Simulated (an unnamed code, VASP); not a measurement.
## One calculation of Zr2CO2, two programs

INCAR

```
SYSTEM = Zr2CO2
PREC     = Accurate       ! precision mode
ENCUT    = 520            ! plane-wave cutoff, eV
EDIFF    = 1E-6           ! SCF threshold, eV
ISMEAR   = 0              ! smearing method
SIGMA    = 0.1            ! smearing width, eV
LREAL    = .FALSE.        ! projectors in reciprocal space
LASPH    = .TRUE.         ! aspherical terms in the spheres
NELM     = 60             ! most SCF steps
ALGO     = Normal         ! electronic algorithm
ISIF     = 2              ! what is computed and relaxed
LWAVE    = .FALSE.        ! write WAVECAR
LCHARG   = .TRUE.         ! write CHGCAR
LDIPOL   = .TRUE.       
IDIPOL   = 3            
DIPOL    = 0.5 0.5 0.500
GGA      = PE             ! functional
IVDW     = 12             ! dispersion correction
LELF     = .TRUE.         ! ELF
LVHAR    = .TRUE.       
LVACPOTAV= .TRUE.       
NBANDS   = 28             ! bands
```

The input KPOINTS:

```
Automatic mesh
0
G
  6 6 1
  0 0 0
```

Contents of POSCAR:

```
Zr2CO2
1.0
    3.3157000000      0.0000000000      0.0000000000
   -1.6578500000      2.8714804313      0.0000000000
    0.0000000000      0.0000000000     34.0000000000
Zr C O
2 1 2
Direct
    0.3333333333      0.6666666667      0.5393239016
    0.6666666667      0.3333333333      0.4606760984
    0.0000000000      0.0000000000      0.5000000000
    0.0000000000      0.0000000000      0.5752047819
    0.0000000000      0.0000000000      0.4247952181
```

Input for the unnamed code:

```yaml
crystal:
  lattice:
    - [3.3157, 0.0, 0.0]
    - [-1.65785, 2.8714804313, 0.0]
    - [0.0, 0.0, 34.0]
  atoms:
    - { symbol: Zr, position: [0.3333333333, 0.6666666667, 0.5393239016] }
    - { symbol: Zr, position: [0.6666666667, 0.3333333333, 0.4606760984] }
    - { symbol: C, position: [0.0, 0.0, 0.5] }
    - { symbol: O, position: [0.0, 0.0, 0.5752047819] }
    - { symbol: O, position: [0.0, 0.0, 0.4247952181] }
  periodic: [true, true, false]
basis:
  ecutwfc: 420
kpoints:
  mp_grid: { grid: [6, 6, 1] }
hamiltonian:
  xc: pbe
  dispersion: d3bj
scf:
  occupations: { method: gaussian, width: 0.1 }
output:
  forces: true
  stress: true
  eigenvalues: true
```

The cell was built by a generator and needn't be a form met in nature.

Alike in both runs: task single point; functional PBE; dispersion D3(BJ); k mesh 6 × 6 × 1; occupations gaussian, width 0.1 eV; no spin polarisation.

```csv
,VASP,unnamed code
version,VASP 6.6.1,unnamed code
potentials or method,"VASP PAW PBE potentials, release 64 (Zr_sv, C, O)","scalar-relativistic, plane waves, PAW"
plane-wave cutoff (eV),520,420
valence electrons in the cell,40,40
```

```csv
,VASP,unnamed code,unnamed code less VASP
gap on the k mesh at the Fermi level (eV),0.13,0.13,+0.001
least direct gap on the mesh (eV),0.16,0.16,+0.002
rms of the force components (eV/Å),1.441,1.445,+0.0042
```

Atom by atom the forces differ by 0.007 eV/Å (rms over components).
